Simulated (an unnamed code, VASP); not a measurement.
**AlCl3 (AlCl3 bilayer, AB): VASP beside the unnamed code**

One calculation is typed for both programs; each brings its own data sets. How far apart do they land? Of the first pair: The structure shown is the start of the unnamed-code relaxation below; VASP solves that cell, so the two are compared at the walk's first step.

Program: the unnamed code. Level of theory: plane waves, with VASP 6.6.1 beside it; PBE with D4. Results are calculated unless marked as measured.

## 1. The starting structure

The cell holds 16 atoms: 12 Cl and 4 Al. Its edges and angles: a = 5.563 Å, b = 5.563 Å, c = 47.374 Å, α = 90.0°, β = 90.0°, γ = 120.0°. Vacuum lies along c.

## 2. The unnamed code: relaxation, PBE with D4

The unnamed code runs on its default PAW (the set named soft_2) files.

The two programs are compared at the cell with which this relaxation starts, whose forces are those of its first step.

File input.yaml:

```yaml
crystal:
  lattice:
    - [5.56325, 0.0, 0.0]
    - [-2.781625, 4.8179158276, 0.0]
    - [0.0, 0.0, 47.3736840016]
  atoms:
    - { symbol: Cl, position: [0.64, 0.0, 0.4137318094] }
    - { symbol: Cl, position: [0.0, 0.64, 0.4137318094] }
    - { symbol: Cl, position: [0.36, 0.36, 0.4137318094] }
    - { symbol: Al, position: [0.3333333333, 0.6666666667, 0.4405066113] }
    - { symbol: Al, position: [0.6666666667, 0.3333333333, 0.4405066113] }
    - { symbol: Cl, position: [0.36, 0.0, 0.467281413] }
    - { symbol: Cl, position: [0.0, 0.36, 0.467281413] }
    - { symbol: Cl, position: [0.64, 0.64, 0.467281413] }
    - { symbol: Cl, position: [0.3066666667, 0.3333333333, 0.532718587] }
    - { symbol: Cl, position: [0.6666666667, 0.9733333333, 0.532718587] }
    - { symbol: Cl, position: [0.0266666667, 0.6933333333, 0.532718587] }
    - { symbol: Al, position: [0.0, 0.0, 0.5594933887] }
    - { symbol: Al, position: [0.3333333333, 0.6666666667, 0.5594933887] }
    - { symbol: Cl, position: [0.0266666667, 0.3333333333, 0.5862681906] }
    - { symbol: Cl, position: [0.6666666667, 0.6933333333, 0.5862681906] }
    - { symbol: Cl, position: [0.3066666667, 0.9733333333, 0.5862681906] }
  periodic: [true, true, false]
kpoints:
  mp_grid: { grid: [6, 6, 1] }
hamiltonian:
  xc: pbe
  dispersion: d4
scf:
  occupations: { method: fermi_dirac, width: 0.05 }
  convergence: { dr2_threshold: 1.0e-09 }
relax:
  f_tol: 0.004
  max_steps: 90
  cell: {}
output:
  write_potential: true
  write_density: true
  volumetric_format: npy
```

The run is started by

```console
> dft run input.yaml --threads 4 --pin off --max-ram 6144MiB --backend cpu --events-out ev --progress --plain --runs-dir out
```

Numbers of over 12 decimals in the logs are rounded to 6 here.

The log of the run:

```text
Warning: relax.cell: scf.convergence.dr2_threshold = 1e-9 eV is looser than the 4.8443335454e-10 eV advised for a relaxation that steers and ends on the stress (1e-10 eV for each atom of the cell: 16, times the square of relax.cell.stress_2d_tol = 0.05 N/m over 18.2 Å (the atoms' height at the walk's start and 5 Å past either face), 2.751e-2 GPa, over a crystal's default 0.05). What an SCF threshold leaves in a stress goes as its square root, and in the free energy as the threshold itself, and one threshold admits the most on a small cell: [figures from the program's tests cut] Set scf.convergence.dr2_threshold to 4.8443335454e-10 eV or tighter. [rest of the remark cut]
Engine: dft, x86_64-unknown-linux-gnu
Pseudopotentials: kind: paw
Pseudopotential: Cl, paw, valence charge 7, recommended cutoff 420 eV (normal), Cl.paw
Pseudopotential: Al, paw, valence charge 3, recommended cutoff 420 eV (normal), Al.paw
Functional definition: PBE
  parameter kappa = 0.804
  parameter beta = 0.066725
  exchange = pbe_x(kappa = kappa, mu = beta*pi^2/3)
  correlation = pbe_c(beta = beta)
Crystal: 16 atoms, lattice volume = 1269.770 Å³
Basis set: ecut = 420 eV, 24903 PW (Γ), exchange–correlation on 80×80×640 points (8 copies of the dense FFT grid, shifted against one another)
Bands: 64, of which v1, the nominal top of the filled ones, is band 48 counted from 1 (47 counted from 0)
Symmetry: 6 space group operations
Space group: P-3 (ITA 147), of the structure as read, at distance tolerance 1.1e-4 Å
k-points: 8 of 36
Non-local potential: Cl, projectors of the file, l = 0: 2, l = 1: 2, l = 2: 2
Non-local potential: Al, projectors of the file, l = 0: 2, l = 1: 2, l = 2: 1
PAW form: soft (Blöchl's): semilocal exchange-correlation on the pseudo side does not see the compensation charge
PAW one-centre angular grid: Cl, 110 points (default); XC on 64 Gauss nodes
PAW one-centre angular grid: Al, 110 points (default); XC on 64 Gauss nodes
Initial density: superposition of atomic densities (neutral atoms: chi_scale 0, normalization atom), corrected by the library's trained network
Initial wavefunctions: pseudopotential atomic-orbital guess
Functional: x = pbe(κ = 0.804, μ = 0.219515), c = pbe(β = 0.066725)
SCF iter   1: F=—  HF=-15128.517227 eV  |F-HF|=—  |Δ(HF+E_count)|=         —  Δρ=6.96e-4  dr2=1.15e-2  ethr=1.77e-3  ⟨swp⟩=16.9  Hψ=4447  notcnv=0  defer=16
preconditioner: auto → Resta (q_TF=auto, 1.774 Å⁻¹)  ε∞=1.6  [insulator: Δε(μ)=5.950 eV  Ē_g=13.181 eV  σ=0.050 eV  W_gap=1.00  n_scr=140 (ndim 8)  ℏωp=10.2 eV  f_vac=0.745  D(μ)=0.00/eV (n_scr^D=0)  ε∞_Penn≈1.6  vacuum switching on, ρ_ref=1.3e-2 e/Å³]
SCF iter   2: F=—  HF=-15128.506827 eV  |F-HF|=—  |Δ(HF+E_count)|=   1.04e-2  Δρ=3.94e-4  dr2=2.48e-3  ethr=1.20e-5  ⟨swp⟩=3.5  Hψ=1400  notcnv=0  defer=81
SCF iter   3: F=—  HF=-15128.506411 eV  |F-HF|=—  |Δ(HF+E_count)|=   4.16e-4  Δρ=1.89e-4  dr2=5.01e-4  ethr=2.58e-6  ⟨swp⟩=2.9  Hψ=867  notcnv=0  defer=81
SCF iter   4: F=—  HF=-15128.506741 eV  |F-HF|=—  |Δ(HF+E_count)|=   3.30e-4  Δρ=5.05e-5  dr2=3.10e-5  ethr=5.22e-7  ⟨swp⟩=3.0  Hψ=981  notcnv=0  defer=81
SCF iter   5: F=—  HF=-15128.506756 eV  |F-HF|=—  |Δ(HF+E_count)|=   1.50e-5  Δρ=1.49e-5  dr2=2.56e-6  ethr=3.23e-8  ⟨swp⟩=3.1  Hψ=1041  notcnv=0  defer=81
SCF iter   6: F=—  HF=-15128.506960 eV  |F-HF|=—  |Δ(HF+E_count)|=   2.04e-4  Δρ=4.46e-6  dr2=6.01e-7  ethr=2.66e-9  ⟨swp⟩=2.8  Hψ=1013  notcnv=0  defer=83
SCF iter   7: F=—  HF=-15128.506960 eV  |F-HF|=—  |Δ(HF+E_count)|=   4.42e-8  Δρ=9.03e-7  dr2=1.04e-8  ethr=6.26e-10  ⟨swp⟩=2.8  Hψ=905  notcnv=0  defer=83
SCF iter   8: F=-15128.506960 eV  HF=-15128.506960 eV  |F-HF|=9.05e-9  |Δ(HF+E_count)|=   2.31e-8  Δρ=2.96e-7  dr2=9.57e-10  ethr=1.04e-12  ⟨swp⟩=8.8  Hψ=4546  notcnv=0
SCF 1 converged in 8 iterations: F = -15128.506960 eV  dr2 = 9.57e-10
  greatest PAW one-centre occupation: 0.913 electrons in one spin orbital (limit 2), on the Cl atom at site 10 (counted from 0), in its partial waves of l = 0
relax step   1: F+E_penalty+E_count = -15128.50695985 eV  Δ(F+E_penalty+E_count) = +0.000e0 eV  max|allowed force component| = 1.733e0 eV/Å  Δτ_max = 0.0000 Å  P = +19.777 N/m  Ω = 1269.770 Å³  fix = [c, alpha, beta]  reactions: c +0.000 N/m  (8 SCF iters, accepted)
Crystal: 16 atoms, lattice volume = 1380.890 Å³
[...]
SCF iter   3: F=—  HF=-15131.265009 eV  |F-HF|=—  |Δ(HF+E_count)|=   3.68e-6  Δρ=6.27e-7  dr2=1.01e-9  ethr=3.04e-12  ⟨swp⟩=2.2  Hψ=705  notcnv=0  defer=3
iter 4 met the thresholds in force, and the SCF goes on: an eigenvalue changes by 31.29 meV, over its tolerance of 1.03 meV (output.eigenvalues, Limitations)
SCF iter   4: F=-15131.265019 eV  HF=-15131.265017 eV  |F-HF|=1.72e-6  |Δ(HF+E_count)|=   7.90e-6  Δρ=2.01e-7  dr2=1.92e-10  ethr=1.04e-12  ⟨swp⟩=27.9  Hψ=5238  notcnv=0
iter 5 met the thresholds in force, and the SCF goes on: an eigenvalue changes by 7.77 meV, over its tolerance of 1.01 meV (output.eigenvalues, Limitations)
SCF iter   5: F=-15131.265019 eV  HF=-15131.265019 eV  |F-HF|=9.67e-8  |Δ(HF+E_count)|=   1.62e-6  Δρ=3.45e-8  dr2=2.34e-11  ethr=1.00e-12  ⟨swp⟩=13.2  Hψ=3602  notcnv=0
Mixer restart at iter 5: flushing history
SCF iter   6: F=-15131.265019 eV  HF=-15131.265019 eV  |F-HF|=2.47e-10  |Δ(HF+E_count)|=   9.68e-8  Δρ=4.81e-8  dr2=1.85e-10  ethr=1.00e-12  ⟨swp⟩=9.6  Hψ=3195  notcnv=0
SCF 9 converged in 6 iterations: F = -15131.265019 eV  dr2 = 1.85e-10
relax step   9: F+E_penalty+E_count = -15131.26501879 eV  Δ(F+E_penalty+E_count) = -2.565e-5 eV  max|allowed force component| = 1.055e-3 eV/Å  Δτ_max = 0.0000 Å  P = +0.000 N/m  Ω = 1448.347 Å³  fix = [c, alpha, beta]  reactions: c +0.000 N/m  stress off target by 1.83e-4 N/m on what of the cell is left free  SCF on the basis re-selected at this cell (its energy is not comparable with the rows above)  (6 SCF iters)
basis re-selected at this cell: Δ(F+E_penalty+E_count) = -2.565e-5 eV, ΔP = +0.000 N/m vs the last step (what re-selecting the basis moved, of the pressure what is left beyond the Pulay correction that the steps carried, after the strain that the cell walked since its last selection, with what the two solves' SCF thresholds leave and, on support functions, any second-order correction that the steps lacked; it is no m [...]
SCF converged after 6 iterations
an eigenvalue changed by more than its tolerance at an iteration that met the thresholds in force, so the SCF went on 2 times, its first undamped step at iteration 5: the last check found none over its tolerance
Free energy (F): -15131.265019 eV
Harris-Foulkes:  -15131.265019 eV  (|F-HF|=2.47e-10)
Internal energy: -15131.265019 eV  (E = F + TS)
E sigma→0 (E₀):  -15131.265019 eV
Fermi energy:    -5.131519 eV
--- Per-component energies (eV) ---
  E_band       = -1212.087912
  E_kinetic    = 2038.950518
  E_local      = -224266.497924  (includes V_loc(G=0)·N_el)
  E_nonlocal   = 377.323123
  E_hartree    = 111099.590546
  E_xc         = -1448.595973
  E_vxc        = -1586.160090  (∫ρ·V_xc dr)
  E_paw        = -9778.876949  (= ΣΔE_a)
  E_vpaw       = 25.111373  (= ΣTr[D̂ρ^β])
  E_aug_tail   = 0.001078  (compensation charges beyond the density's cutoff)
  E_ewald      = 106849.969301
  E_disp       = -3.128739  (pairwise vdW)
  E_smearing   = -0.000000  (= −TS)
  E_closure    = 0.000000  (closes the sum)
  Σ components = -15131.265019   (vs F -15131.265019, Δ=0.00e0)
--- Forces (eV/Å), atoms counted from 1 ---
  atom   1  Cl     0.00008596    -0.00023120    -0.00105547
  atom   2  Cl     0.00015724     0.00019004    -0.00105547
  atom   3  Cl    -0.00024320     0.00004115    -0.00105547
  atom   4  Al    -0.00000000    -0.00000000     0.00101883
  atom   5  Al     0.00000000     0.00000000    -0.00035136
  atom   6  Cl    -0.00001714     0.00024817     0.00082930
  atom   7  Cl    -0.00020635    -0.00013893     0.00082930
  atom   8  Cl     0.00022349    -0.00010924     0.00082930
  atom   9  Cl     0.00001714    -0.00024817    -0.00082930
  atom  10  Cl     0.00020635     0.00013893    -0.00082930
  atom  11  Cl    -0.00022349     0.00010924    -0.00082930
  atom  12  Al    -0.00000000    -0.00000000     0.00035136
  atom  13  Al     0.00000000     0.00000000    -0.00101883
  atom  14  Cl    -0.00008596     0.00023120     0.00105547
  atom  15  Cl    -0.00015724    -0.00019004     0.00105547
  atom  16  Cl     0.00024320    -0.00004115     0.00105547
  max |Σ_I F_I| component: 1.79e-17 eV/Å
--- 2D stress c σ (N/m, compression-positive) ---
        0.000183       0.000000      -0.000000
       -0.000000       0.000183      -0.000000
       -0.000000      -0.000000       0.000000
  P = ½ c Tr σ = 0.0002 N/m
--- Band table (eV; the first three rows and the last of 8) ---
  k-point 0: bands = [... 44 lower, -7.9644, -7.9644, -7.9462, -7.9462, -2.4341, -2.3000, -2.2305, -1.9536 (-1.9536°), ... 12 higher]
  k-point 1: bands = [... 44 lower, -8.0317, -8.0203, -7.9714, -7.9365, -2.3455, -2.1990, -2.0801, -1.8382 (-1.8382°), ... 12 higher]
  k-point 2: bands = [... 44 lower, -8.1311, -8.0535, -8.0287, -7.9824, -2.2985, -2.2569, -1.8122, -1.7852, ... 12 higher]
  k-point 7: bands = [... 44 lower, -8.0192, -7.9908, -7.9908, -7.9653, -2.3081, -2.2210, -2.2210, -2.1482, ... 12 higher]
  ° read free of the cell's end (the report's vacuum.weakly_bound_levels)
--- Relaxed structure (7 steps of the walk, 7 accepted, 2 SCFs on fresh bases) ---
  F+E_penalty+E_count = -15131.26501879 eV   max|allowed force component| = 1.055e-3 eV/Å   (the final SCF, on the basis selected at the relaxed cell)
  cell:  # Å, volume = 1448.3474 Å³
    - [5.941587, -5.135723760847383e-18, 0]
    - [-2.970794, 5.145566, 0]
    - [0, 0, 47.3736840016]
  atoms:
    - { symbol: Cl, position: [0.642505, -6.343603169303563e-5, 0.409636] }
    - { symbol: Cl, position: [6.343603169300938e-5, 0.642569, 0.409636] }
    - { symbol: Cl, position: [0.357431, 0.357495, 0.409636] }
    - { symbol: Al, position: [0.333333, 0.666667, 0.437821] }
    - { symbol: Al, position: [0.666667, 0.333333, 0.437799] }
    - { symbol: Cl, position: [0.357150, 0.000209766, 0.465923] }
    - { symbol: Cl, position: [-0.000209766, 0.356940, 0.465923] }
    - { symbol: Cl, position: [0.643060, 0.642850, 0.465923] }
    - { symbol: Cl, position: [0.309517, 0.333124, 0.534077] }
    - { symbol: Cl, position: [0.666876, 0.976393, 0.534077] }
    - { symbol: Cl, position: [0.023607, 0.690483, 0.534077] }
    - { symbol: Al, position: [-1.4112141564325892e-17, 2.496554790094268e-17, 0.562201] }
    - { symbol: Al, position: [0.333333, 0.666667, 0.562179] }
    - { symbol: Cl, position: [0.024161, 0.333397, 0.590364] }
    - { symbol: Cl, position: [0.666603, 0.690765, 0.590364] }
    - { symbol: Cl, position: [0.309235, 0.975839, 0.590364] }
```

The job ended after 81 s (4 threads of Intel Xeon Platinum 8488C (Sapphire Rapids), shared host; peak memory 2.7 GiB).

The column dr2 measures how far the density is from self-consistency, as an energy; F and HF (Harris–Foulkes) agree once it is small.

(Continued in part 2 of 2.)

[Lines on the potential files, build, host, timing and source positions are cut from VASP's logs without a mark.]

[Logs are printed without paths, hosts, clocks, repeated set-up lines and the standing remarks that a program may print on its own settings, such as how far it seeks lower states.]

[Hosts, paths, dates, database ids (printed as entryN), source tags and the programs' standing remarks are cut or masked in the printed files.]

[VASP runs that did not converge can be left out without a line of their own.]
